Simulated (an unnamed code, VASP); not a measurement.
## Ge4H: VASP beside the unnamed code

Wanted: the spread between two codes on one cell, functional and k mesh. The structure shown is the start of the unnamed-code relaxation below; VASP solves that cell, so the two are compared at the walk's first step.

Program: the unnamed code. Level of theory: plane waves, with VASP 6.6.1 beside it; PBEsol. Results are calculated unless marked as measured.

## (1) The starting structure

The cell holds 10 atoms: 8 Ge and 2 H. Cell: a = 3.921 Å, b = 3.921 Å, c = 54.600 Å, α = 90.0°, β = 90.0°, γ = 120.0°. It derives from Ge. Vacuum lies along c.

## (2) the unnamed code: relaxation, PBEsol

The unnamed code runs on its PAW soft_1 files.

The two programs are compared at the cell with which this relaxation starts, whose forces are those of its first step.

input.yaml reads:

```yaml
crystal:
  lattice:
    - [3.9207939646, 0.0, 0.0]
    - [-1.9603969823, 3.3955071763, 0.0]
    - [0.0, 0.0, 54.6]
  atoms:
    - { symbol: Ge, position: [0.333333333, 0.666666667, 0.4027783385] }
    - { symbol: Ge, position: [0.0, 0.0, 0.4177355171] }
    - { symbol: Ge, position: [0.0, 0.0, 0.4626070536] }
    - { symbol: Ge, position: [0.666666667, 0.333333333, 0.4775642322] }
    - { symbol: Ge, position: [0.666666667, 0.333333333, 0.5224357678] }
    - { symbol: Ge, position: [0.333333333, 0.666666667, 0.5373929464] }
    - { symbol: Ge, position: [0.333333333, 0.666666667, 0.5822644829] }
    - { symbol: Ge, position: [0.0, 0.0, 0.5972216615] }
    - { symbol: H, position: [0.333333333, 0.666666667, 0.3743900601] }
    - { symbol: H, position: [0.0, 0.0, 0.6256099399] }
  periodic: [true, true, false]
kpoints:
  mp_grid: { grid: [6, 6, 1] }
hamiltonian:
  xc: pbesol
  pseudopotentials: { kind: paw, paw: { folder: soft_1 }, xc_functional: pbe }
scf:
  occupations: { method: fermi_dirac, width: 0.02 }
relax:
  f_tol: 0.02
  max_steps: 100
```

On the command line:

```
> dft run input.yaml --threads 3 --pin off --max-ram 92160MiB --backend cuda --events-out ev --progress --plain --runs-dir out --devices 1 --max-vram 13GiB
```

Numbers of over 12 decimals in the logs are rounded to 6 here.

Log:

```text
GPUs: using 1 of 1 available (devices: 1).
Engine: dft, x86_64-unknown-linux-gnu
Pseudopotentials: kind: paw
Pseudopotential: Ge, paw, valence charge 14, recommended cutoff 420 eV (normal), soft_1/Ge.paw
Pseudopotential: H, paw, valence charge 1, recommended cutoff 420 eV (normal), soft_1/H.paw
Functional definition: PBEsol
  exchange = pbesol_x
  correlation = pbesol_c
device memory: the entry about to start is reckoned to put 5.5 GiB on a device that reports 41.2 GiB free (of which the cap on the GPU budget leaves the run 13.0 GiB)
GPU FFT provider: cuFFT
GPU libraries: cuBLAS 13.8.2, cuFFT 12.4.0, cuSOLVER 12.3.4
Crystal: 10 atoms, lattice volume = 726.894 Å³
Basis set: ecut = 420 eV, 14367 PW (Γ), exchange–correlation on 54×54×750 points (8 copies of the dense FFT grid, shifted against one another)
Bands: 69, of which v1, the nominal top of the filled ones, is band 57 counted from 1 (56 counted from 0)
Symmetry: 12 space group operations
Space group: P-3m1 (ITA 164), of the structure as read, at distance tolerance 9.0e-5 Å
k-points: 7 of 36
Non-local potential: Ge, projectors of the file, l = 0: 2, l = 1: 2, l = 2: 3, l = 3: 1
Non-local potential: H, projectors of the file, l = 0: 2, l = 1: 1
PAW form: soft (Blöchl's): semilocal exchange-correlation on the pseudo side does not see the compensation charge
PAW frozen core: Ge, regenerated for the run's functional, and the local potential with it (the file was generated under x = pbe(κ = 0.804, μ = 0.219515), c = pbe(β = 0.066725))
PAW one-centre angular grid: Ge, 590 points (default); XC on 64 Gauss nodes
PAW one-centre angular grid: H, 110 points (default); XC on 64 Gauss nodes
Initial density: superposition of atomic densities (neutral atoms: chi_scale 0, normalization atom)
Initial wavefunctions: pseudopotential atomic-orbital guess
GPU buffer pool allocated for 273375 grid points (all kernels)
GPU transforms: local potential and band sums: pruned to the plane-wave sphere, on 25×27×375
Functional: x = pbesol(κ = 0.804, μ = 0.123457), c = pbesol(β = 0.046)
iter 1 solved again at ethr=2.80e-3 eV; its pass at ethr=3.10e-3 eV (dr2=3.19e0 eV) is discarded
SCF iter   1: F=—  HF=-34059.293197 eV  |F-HF|=—  |Δ(HF+E_count)|=         —  Δρ=2.29e-2  dr2=3.17e0  ethr=2.80e-3  ⟨swp⟩=1.3  Hψ=2777  notcnv=0
preconditioner: auto → Resta (q_TF=auto, 2.004 Å⁻¹)  ε∞=1.4  [insulator: Δε(μ)=0.733 eV  Ē_g=22.295 eV  σ=0.020 eV  W_gap=1.00  n_scr=112 (ndim 8)  ℏωp=14.7 eV  f_vac=0.715  D(μ)=0.00/eV (n_scr^D=0)  ε∞_Penn≈1.4  vacuum switching on, ρ_ref=3.6e-2 e/Å³]
SCF iter   2: F=—  HF=-34058.677929 eV  |F-HF|=—  |Δ(HF+E_count)|=   6.15e-1  Δρ=1.07e-2  dr2=6.78e-1  ethr=2.78e-3  ⟨swp⟩=4.3  Hψ=719  notcnv=0
SCF iter   3: F=—  HF=-34058.639763 eV  |F-HF|=—  |Δ(HF+E_count)|=   3.82e-2  Δρ=2.61e-3  dr2=7.67e-1  ethr=5.95e-4  ⟨swp⟩=4.0  Hψ=1025  notcnv=0  defer=42
SCF iter   4: F=—  HF=-34058.544832 eV  |F-HF|=—  |Δ(HF+E_count)|=   9.49e-2  Δρ=1.23e-3  dr2=8.79e-3  ethr=5.95e-4  ⟨swp⟩=4.1  Hψ=715  notcnv=0  defer=40
SCF iter   5: F=—  HF=-34058.544529 eV  |F-HF|=—  |Δ(HF+E_count)|=   3.04e-4  Δρ=3.71e-4  dr2=1.11e-3  ethr=7.71e-6  ⟨swp⟩=2.9  Hψ=759  notcnv=0  defer=41
SCF iter   6: F=—  HF=-34058.544463 eV  |F-HF|=—  |Δ(HF+E_count)|=   6.52e-5  Δρ=1.19e-4  dr2=1.62e-4  ethr=9.73e-7  ⟨swp⟩=3.3  Hψ=909  notcnv=0  defer=41
SCF iter   7: F=-34058.544454 eV  HF=-34058.544451 eV  |F-HF|=3.15e-6  |Δ(HF+E_count)|=   1.28e-5  Δρ=2.79e-5  dr2=3.52e-6  ethr=8.77e-9  ⟨swp⟩=5.0  Hψ=2334  notcnv=0
SCF 1 converged in 7 iterations: F = -34058.544454 eV  dr2 = 3.52e-6
  greatest PAW one-centre occupation: 0.998 electrons in one spin orbital (limit 2), on the Ge atom at site 7 (counted from 0), in its partial waves of l = 2
relax step   1: F+E_penalty+E_count = -34058.54445374 eV  Δ(F+E_penalty+E_count) = +0.000e0 eV  max|allowed force component| = 2.946e-1 eV/Å  Δτ_max = 0.0000 Å  (7 SCF iters, dr2 threshold 1.00e-5 eV, accepted)
[...]
relax step   2: F+E_penalty+E_count = -34058.55197318 eV  Δ(F+E_penalty+E_count) = -7.519e-3 eV  max|allowed force component| = 4.295e-2 eV/Å  Δτ_max = 0.0387 Å  (6 SCF iters, dr2 threshold 5.42e-6 eV, accepted)
[...]
relax step   3: F+E_penalty+E_count = -34058.55253064 eV  Δ(F+E_penalty+E_count) = -5.575e-4 eV  max|allowed force component| = 5.408e-3 eV/Å  Δτ_max = 0.0103 Å  (7 SCF iters, accepted)
SCF converged after 7 iterations
Free energy (F): -34058.552531 eV
Harris-Foulkes:  -34058.552531 eV  (|F-HF|=1.35e-9)
Internal energy: -34058.552531 eV  (E = F + TS)
E sigma→0 (E₀):  -34058.552531 eV
Fermi energy:    -3.775931 eV
--- Per-component energies (eV) ---
  E_band       = -2634.083818
  E_kinetic    = 772.542643
  E_local      = -837540.298374  (includes V_loc(G=0)·N_el)
  E_nonlocal   = 1761.316150
  E_hartree    = 417630.397015
  E_xc         = -586.614283
  E_vxc        = -544.659017  (∫ρ·V_xc dr)
  E_paw        = -15785.262795  (= ΣΔE_a)
  E_vpaw       = -2343.781152  (= ΣTr[D̂ρ^β])
  E_aug_tail   = -0.001691  (compensation charges beyond the density's cutoff)
  E_ewald      = 399682.025302
  E_core_change = 7.343502  (= ΣΔE_core)
  E_smearing   = -0.000000  (= −TS)
  E_closure    = 0.000000  (closes the sum)
  Σ components = -34058.552531   (vs F -34058.552531, Δ=0.00e0)
--- Forces (eV/Å), atoms counted from 1 ---
  atom   1  Ge     0.00000000     0.00000000    -0.00063400
  atom   2  Ge     0.00000000    -0.00000000     0.00425272
  atom   3  Ge     0.00000000     0.00000000    -0.00333277
  atom   4  Ge     0.00000000    -0.00000000     0.00540775
  atom   5  Ge     0.00000000     0.00000000    -0.00540775
  atom   6  Ge     0.00000000    -0.00000000     0.00333277
  atom   7  Ge     0.00000000     0.00000000    -0.00425272
  atom   8  Ge     0.00000000    -0.00000000     0.00063400
  atom   9  H      0.00000000    -0.00000000    -0.00058549
  atom  10  H      0.00000000     0.00000000     0.00058549
  max |Σ_I F_I| component: 3.70e-17 eV/Å
--- Relaxed structure (3 steps of the walk, 3 accepted, 0 SCFs on fresh bases) ---
  F+E_penalty+E_count = -34058.55253064 eV   max|allowed force component| = 5.408e-3 eV/Å
  cell:  # Å, volume = 726.8944 Å³
    - [3.920794, 0.0, 0.0]
    - [-1.960397, 3.395507, 0.0]
    - [0.0, 0.0, 54.6]
  atoms:
    - { symbol: Ge, position: [0.333333, 0.666667, 0.402503] }
    - { symbol: Ge, position: [-4.288225916178806e-17, -1.7023419683691038e-17, 0.417421] }
    - { symbol: Ge, position: [-4.31125347327489e-17, -1.7023419683691038e-17, 0.462070] }
    - { symbol: Ge, position: [0.666667, 0.333333, 0.477613] }
    - { symbol: Ge, position: [0.666667, 0.333333, 0.522387] }
    - { symbol: Ge, position: [0.333333, 0.666667, 0.537930] }
    - { symbol: Ge, position: [0.333333, 0.666667, 0.582579] }
    - { symbol: Ge, position: [-4.2274408377378e-17, -1.7023419683691038e-17, 0.597497] }
    - { symbol: H, position: [0.333333, 0.666667, 0.374096] }
    - { symbol: H, position: [-4.225527904674712e-17, -1.7023419683691038e-17, 0.625904] }
```

Wall time 12 s (1 × NVIDIA H100 80GB HBM3 (shared by up to 6 runs) with 3 threads of AMD EPYC 7R13 (Zen 3), shared host); peak memory 1.1 GiB.

## (3) VASP: single point, PBEsol, start cell, pair 1

The same cell, functional, mesh and smearing now go to VASP, with its own data sets.

Lines of VASP's logs that name or quote its potential files are left out.

INCAR reads:

```
SYSTEM = Ge4H
PREC = Accurate
ENCUT = 410
EDIFF = 1E-06
NELM = 120
ISMEAR = -1
SIGMA = 0.02
LREAL = .FALSE.
ALGO = Normal
GGA = PS
NBANDS = 70
LORBIT = 11
LWAVE = .FALSE.
LCHARG = .FALSE.
ISIF = 2
LDIPOL = .TRUE.
IDIPOL = 3
DIPOL = 0.5 0.5 0.5
LVHAR = .TRUE.
LASPH = .TRUE.
GGA_COMPAT = .FALSE.
EFERMI = MIDGAP
NELMDL = -8
KPAR = 2
```

POSCAR reads:

```
Ge4H
1.0
    3.9207939646      0.0000000000      0.0000000000
   -1.9603969823      3.3955071763      0.0000000000
    0.0000000000      0.0000000000     54.6000000000
Ge H
8 2
Direct
    0.3333333998      0.6666666003      0.4027783333
    0.0000000664      0.9999999337      0.4177355128
    0.0000000664      0.9999999337      0.4626070513
    0.6666667331      0.3333332670      0.4775642308
    0.6666667331      0.3333332670      0.5224357692
    0.3333333998      0.6666666003      0.5373929487
    0.3333333998      0.6666666003      0.5822644872
    0.0000000664      0.9999999337      0.5972216667
    0.3333333998      0.6666666003      0.3743900549
    0.0000000664      0.9999999337      0.6256099451
```

KPOINTS reads:

```
Automatic mesh
0
Gamma
6 6 1
0 0 0
```

Potentials, in the order of the species: Ge_d and H (PBE family, release 64).

On the command line:

```
> mpirun -np 2 vasp_std
```

Log:

```text
[banner, memory and clock lines left out]
running    2 mpi-ranks, on    1 nodes
 distrk:  each k-point on    1 cores,    2 groups
 distr:  one band on    1 cores,    1 groups

 POSCAR found type information on POSCAR GeH
 POSCAR found :  2 types and      10 ions
|                                                                             |
|               ----> ADVICE to this user running VASP <----                  |
|                                                                             |
|     You enforced a specific xc type in the INCAR file but a different       |
|     [... a line on the potential file left out ...]
|     I HOPE YOU KNOW WHAT YOU ARE DOING!                                     |
|                                                                             |

 LDA part: xc-table for (Slater+PW92), standard interpolation
|                                                                             |
|           W    W    AA    RRRRR   N    N  II  N    N   GGGG   !!!           |
|           W    W   A  A   R    R  NN   N  II  NN   N  G    G  !!!           |
|           W    W  A    A  R    R  N N  N  II  N N  N  G       !!!           |
|           W WW W  AAAAAA  RRRRR   N  N N  II  N  N N  G  GGG   !            |
|           WW  WW  A    A  R   R   N   NN  II  N   NN  G    G                |
|           W    W  A    A  R    R  N    N  II  N    N   GGGG   !!!           |
|                                                                             |
|     One of the lattice vectors is very long (>50 A), but AMIN is rather     |
|     large. This can spoil convergence since charge sloshing might occur     |
|     along the long lattice vector. If problems with convergence are         |
|     observed, try to decrease AMIN to a smaller value (e.g. 0.01).          |
|     Note: This warning only applies if the self-consistency cycle is        |
|     used.                                                                   |
|                                                                             |

 POSCAR, INCAR and KPOINTS ok, starting setup
 FFT: planning ... GRIDC
 FFT: planning ... GRID_SOFT
 FFT: planning ... GRID
 WAVECAR not read
 entering main loop
       N       E                     dE             d eps       ncg     rms          rms(c)
DAV:   1     0.100182077139E+04    0.10018E+04   -0.53593E+04  1254   0.215E+03
DAV:   2     0.110011542470E+03   -0.89181E+03   -0.86477E+03  1266   0.522E+02
DAV:   3    -0.368788582400E+02   -0.14689E+03   -0.14527E+03  1358   0.189E+02
DAV:   4    -0.460292273988E+02   -0.91504E+01   -0.91100E+01  1160   0.556E+01
DAV:   5    -0.464526438180E+02   -0.42342E+00   -0.42319E+00  1426   0.120E+01
DAV:   6    -0.464617589035E+02   -0.91151E-02   -0.91131E-02  1362   0.153E+00
DAV:   7    -0.464621208808E+02   -0.36198E-03   -0.36194E-03  1442   0.301E-01
DAV:   8    -0.464621368084E+02   -0.15928E-04   -0.15927E-04  1434   0.531E-02    0.791E+00
DAV:   9    -0.456804677722E+02    0.78167E+00   -0.24564E-01  1116   0.517E+00    0.456E+00
DAV:  10    -0.453036355942E+02    0.37683E+00   -0.81557E-01  1100   0.664E+00    0.520E-01
DAV:  11    -0.453052974469E+02   -0.16619E-02   -0.95109E-02  1176   0.530E+00    0.341E-01
DAV:  12    -0.453062261204E+02   -0.92867E-03   -0.19595E-02  1168   0.134E+00    0.182E-01
DAV:  13    -0.453062946287E+02   -0.68508E-04   -0.40867E-03  1082   0.173E+00    0.793E-02
DAV:  14    -0.453062229507E+02    0.71678E-04   -0.15874E-03  1536   0.718E-01    0.430E-02
[...]
DAV:  20    -0.453067957738E+02   -0.23991E-03   -0.13418E-05  1004   0.438E-02    0.304E-03
DAV:  21    -0.453069293215E+02   -0.13355E-03   -0.36209E-06   816   0.265E-02    0.185E-03
DAV:  22    -0.453069818574E+02   -0.52536E-04   -0.28919E-06   936   0.281E-02    0.150E-03
DAV:  23    -0.453070170242E+02   -0.35167E-04   -0.12297E-06   746   0.120E-02    0.589E-04
DAV:  24    -0.453070283246E+02   -0.11300E-04   -0.31439E-07   746   0.129E-02    0.396E-04
DAV:  25    -0.453070352071E+02   -0.68825E-05   -0.17838E-07   702   0.584E-03    0.211E-04
DAV:  26    -0.453070399463E+02   -0.47392E-05   -0.18889E-07   730   0.296E-03    0.173E-04
DAV:  27    -0.453070406846E+02   -0.73827E-06   -0.35545E-08   720   0.239E-03
   1 F= -.45307041E+02 E0= -.45307041E+02  d E =-.464828E-08
```

OUTCAR, selected parts (step 3):

```text
ion  position               nearest neighbor table
   1  0.333  0.667  0.403-   9 1.55   2 2.41   2 2.41   2 2.41
   2  0.000  1.000  0.418-   1 2.41   1 2.41   1 2.41   3 2.45
   3  0.000  1.000  0.463-   4 2.41   4 2.41   4 2.41   2 2.45
   4  0.667  0.333  0.478-   3 2.41   3 2.41   3 2.41   5 2.45
   5  0.667  0.333  0.522-   6 2.41   6 2.41   6 2.41   4 2.45
   6  0.333  0.667  0.537-   5 2.41   5 2.41   5 2.41   7 2.45
   7  0.333  0.667  0.582-   8 2.41   8 2.41   8 2.41   6 2.45
   8  0.000  1.000  0.597-  10 1.55   7 2.41   7 2.41   7 2.41
   9  0.333  0.667  0.374-   1 1.55
  10  0.000  1.000  0.626-   8 1.55

  LATTYP: Found a hexagonal cell.
 ALAT       =     3.9207939646
 C/A-ratio  =    13.9257508793

 Subroutine GETGRP returns: Found 12 space group operations
 (whereof  6 operations were pure point group operations)

The static configuration has the point symmetry C_3v.
 The point group associated with its full space group is D_3d.

 Found      7 irreducible k-points:

   k-points           NKPTS =      7   k-points in BZ     NKDIM =      7   number of bands    NBANDS=     70

   dimension x,y,z NGX =    28 NGY =   28 NGZ =  378
   dimension x,y,z NGXF=    56 NGYF=   56 NGZF=  756

   ENCUT  =  410.0 eV  30.13 Ry    5.49 a.u.   6.47  6.47 90.14*2*pi/ulx,y,z

   NELECT =     114.0000    total number of electrons

 k-points in reciprocal lattice and weights: Automatic mesh
   0.00000000  0.00000000  0.00000000       0.028
   0.16666667 -0.00000000  0.00000000       0.167
   0.33333333 -0.00000000  0.00000000       0.167
   0.50000000 -0.00000000  0.00000000       0.083
   0.16666667  0.16666667  0.00000000       0.167
   0.33333333  0.16666667  0.00000000       0.333
   0.33333333  0.33333333  0.00000000       0.056

 dipolmoment           0.000000      0.000000     -0.000010 electrons x Angstroem

 average (electrostatic) potential at core
       1 -80.7623       2 -80.7811       3 -80.8684       4 -80.8677       5 -80.8677
       6 -80.8685       7 -80.7812       8 -80.7625       9 -38.4620      10 -38.4622

 E-fermi :  -1.5846

 k-point     1 :       0.0000    0.0000    0.0000
  band No.  band energies     occupation
    ...
     53      -2.7152      2.00000
     54      -2.2798      2.00000
     55      -2.2798      2.00000
     56      -1.9169      2.00000
     57      -1.9169      2.00000
     58      -1.2660      0.00000
     59      -0.9755      0.00000
     60      -0.8845      0.00000
     61      -0.6382      0.00000
     62       0.6161      0.00000
    ...

 k-point     2 :       0.1667   -0.0000    0.0000
  band No.  band energies     occupation
    ...
     53      -3.6881      2.00000
     54      -3.3082      2.00000
     55      -3.0448      2.00000
     56      -2.8194      2.00000
     57      -2.4149      2.00000
     58      -0.2512      0.00000
     59      -0.0647      0.00000
     60       0.0666      0.00000
     61       0.3182      0.00000
     62       0.7429      0.00000
    ...

 k-point     3 :       0.3333   -0.0000    0.0000
  band No.  band energies     occupation
    ...
     53      -4.5048      2.00000
     54      -4.1069      2.00000
     55      -3.6242      2.00000
     56      -3.5961      2.00000
     57      -3.1729      2.00000
     58      -0.9400      0.00000
     59      -0.7684      0.00000
     60      -0.4663      0.00000
     61      -0.0695      0.00000
     62       0.3274      0.00000
    ...

  Total        4.4887181      4.4887181     -0.6008607      0.0000000      0.0000000      0.0000000
  in kB        9.8937652      9.8937652     -1.3243814      0.0000000      0.0000000      0.0000000
  external PRESSURE =       6.1543830 kB  Pullay stress =       0.0000000 kB

  energy-cutoff  :      410.00
  volume of cell :      726.89
      direct lattice vectors                 reciprocal lattice vectors
     3.920793965  0.000000000  0.000000000     0.255050382  0.147253407  0.000000000
    -1.960396982  3.395507176  0.000000000     0.000000000  0.294506814  0.000000000
     0.000000000  0.000000000 54.600000000     0.000000000  0.000000000  0.018315018

 POSITION                                       TOTAL-FORCE (eV/Angst)
 -----------------------------------------------------------------------------------
      0.00000      2.26367     21.99170         0.000000      0.000000      0.020750
     -1.96040      3.39551     22.80836        -0.000000      0.000000      0.055508
     -1.96040      3.39551     25.25835        -0.000000      0.000000     -0.294975
      1.96040      1.13184     26.07501        -0.000000      0.000000      0.217798
      1.96040      1.13184     28.52499         0.000000     -0.000000     -0.217798
      0.00000      2.26367     29.34165         0.000000      0.000000      0.294975
      0.00000      2.26367     31.79164         0.000000      0.000000     -0.055508
     -1.96040      3.39551     32.60830         0.000000      0.000000     -0.020750
      0.00000      2.26367     20.44170        -0.000000      0.000000     -0.000272
     -1.96040      3.39551     34.15830        -0.000000     -0.000000      0.000272
 -----------------------------------------------------------------------------------
    total drift:                               -0.001568      0.000906     -0.000729

  FREE ENERGIE OF THE ION-ELECTRON SYSTEM (eV)
  ---------------------------------------------------
  free  energy   TOTEN  =       -45.3070406846 eV

  energy  without entropy=      -45.3070406799  energy(sigma->0) =      -45.30704068

 vacuum level on the upper side and lower side of the slab         2.279         2.279

 total charge
# of ion       s       p       d       tot
------------------------------------------
    1        1.103   1.372  10.042  12.517
    2        1.113   1.322  10.028  12.463
    3        1.118   1.310  10.030  12.458
    4        1.120   1.309  10.031  12.459
    5        1.120   1.309  10.031  12.459
    6        1.118   1.310  10.030  12.458
    7        1.113   1.322  10.028  12.463
    8        1.103   1.372  10.042  12.517
    9        0.525   0.012   0.000   0.537
   10        0.525   0.012   0.000   0.537
--------------------------------------------------
tot          9.955  10.651  80.262 100.868

[... 3 further parts left out ...]
```

## (4) Side by side

Known differences besides the potentials themselves: the unnamed code cuts the interaction across the vacuum, VASP repeats the sheet with a dipole correction (LDIPOL); the cutoff is 420 eV in the unnamed code and 410 eV in VASP; the unnamed code makes its cores anew for this functional, VASP keeps those of its PBE data sets. Total energies have different zeros and are not compared.

Forces (eV/Å; atoms numbered as in POSCAR):

| atom | unnamed code x, y, z | VASP x, y, z |
| --- | --- | --- |
| Ge1 | 0.000, 0.000, 0.031 | 0.000, 0.000, 0.021 |
| Ge2 | 0.000, 0.000, 0.059 | 0.000, 0.000, 0.056 |
| Ge3 | 0.000, 0.000, -0.295 | 0.000, 0.000, -0.295 |
| Ge4 | 0.000, 0.000, 0.219 | 0.000, 0.000, 0.218 |
| Ge5 | 0.000, 0.000, -0.219 | 0.000, 0.000, -0.218 |
| Ge6 | 0.000, 0.000, 0.295 | 0.000, 0.000, 0.295 |
| Ge7 | 0.000, 0.000, -0.059 | 0.000, 0.000, -0.056 |
| Ge8 | 0.000, 0.000, -0.031 | 0.000, 0.000, -0.021 |
| H9 | 0.000, 0.000, -0.015 | 0.000, 0.000, 0.000 |
| H10 | 0.000, 0.000, 0.015 | 0.000, 0.000, 0.000 |

The forces differ by 4.8 meV/Å r.m.s., which is 5.0 % of the r.m.s. force of 0.096 eV/Å (both taken over all components). Where the cell holds vacuum, a pressure given here is an average over it and none of the material.

(Continued in part 2 of 2.)

[Lines on the potential files, build, host, timing and source positions are cut from VASP's logs without a mark.]

[Logs are printed without paths, hosts, clocks, repeated set-up lines and the standing remarks that a program may print on its own settings, such as how far it seeks lower states.]

[Hosts, paths, dates, database ids (printed as entryN), source tags and the programs' standing remarks are cut or masked in the printed files.]

[VASP runs that did not converge can be left out without a line of their own.]
